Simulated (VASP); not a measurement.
Given:

```
BaMg
1.0
    6.06215     0.00000     0.00000
    0.00000     4.29378     0.00000
    0.00000     0.00000     6.06811
Ba Mg
2 2
Direct
  0.75000   0.00000   0.24467
  0.25000   0.00000   0.75533
  0.25000   0.50000   0.25803
  0.75000   0.50000   0.74197
```

The numbers are results of PBEsol GGA, VASP's PBE PAW potentials (set 64) (plane waves; VASP), not measurements. Settings: 400 eV cut-off, 6×8×6 Γ-centred mesh, tetrahedra with Blöchl corrections, potentials Ba_sv Mg.

The cores are frozen, which limits the accuracy of field gradients.

Q: Give the principal components of the electric field gradient (V/Å²) at each nucleus, labelled so that |Vzz| ≥ |Vxx| ≥ |Vyy|, and the asymmetry η for Ba only (a dash for Mg, whose gradient is small).

A: 
```tsv
atom	Vxx	Vyy	Vzz	η
Ba1	-1.2	-0.8	2.0	0.18
Ba2	-1.2	-0.8	2.0	0.18
Mg3	-0.2	-0.2	0.4	-
Mg4	-0.2	-0.2	0.4	-
```

The structure comes from a computed database's BaMg entry (Pmma); how it stands against other phases isn't given here. It was relaxed first, which changed the volume by -6 %.
